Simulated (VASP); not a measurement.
Set up this calculation in VASP 6.6.1, as the native input.

```yaml
Task: single point
Functional: PBE
Potentials_or_basis: VASP PAW PBE potentials, release 64 (Pb_d, Ce)
Cutoff: 520 eV
k_mesh: 6 × 6 × 6
Occupations: methfessel-paxton, width 0.028 eV
Spin: no spin polarisation
Dipole_correction: no
Further_INCAR_settings: ALGO = Fast; EDIFF = 1e-06; NBANDS = 34
```

The structure of CePb lies in POSCAR:

```
CePb
1.0
    0.0000000000      4.7210450000      0.0000000000
    4.7210450000      0.0000000000      0.0000000000
    2.3605220000      2.3605220000     -5.4221390000
Pb Ce
2 2
Direct
    0.5000000000      0.5000000000      0.0000000000
    0.2500000000      0.7500000000      0.5000000000
    0.0000000000      0.0000000000      0.0000000000
    0.7500000000      0.2500000000      0.5000000000
```

The cell was built by a generator and needn't be a form met in nature.

The input as run:

INCAR

```
  PREC = Accurate
  ENCUT = 520
  EDIFF = 1E-6
  ISMEAR = 1
  SIGMA = 0.028
  LREAL = False
  LASPH = True
  NELM = 80
  ALGO = Fast
  ISIF = 2
  LWAVE = False
  LCHARG = False
  GGA = PE
  NBANDS = 34
```

KPOINTS

```
regular mesh
0
Gamma
  6 6 6
```

Potentials or basis: VASP PAW PBE potentials, release 64 (Pb_d, Ce).

The run is started by

```sh
$ cat potpaw_PBE.64/Pb_d/POTCAR potpaw_PBE.64/Ce/POTCAR > POTCAR
$ mpirun -np 1 vasp_std > vasp.out
```

Results of the run:

| Property | Result |
| --- | --- |
| Pressure | -1.5 GPa |
| Band gap on the k mesh | none (metal or under the smearing width) |

Caveat: without U or exact exchange the f levels are misplaced, which can close gaps and shift moments and volumes.

Run time: 11 min on 1 thread of Intel(R) Xeon(R) Platinum 8375C CPU @ 2.90GHz (Ice Lake), with other jobs on the host, peak memory 0.33 GiB.
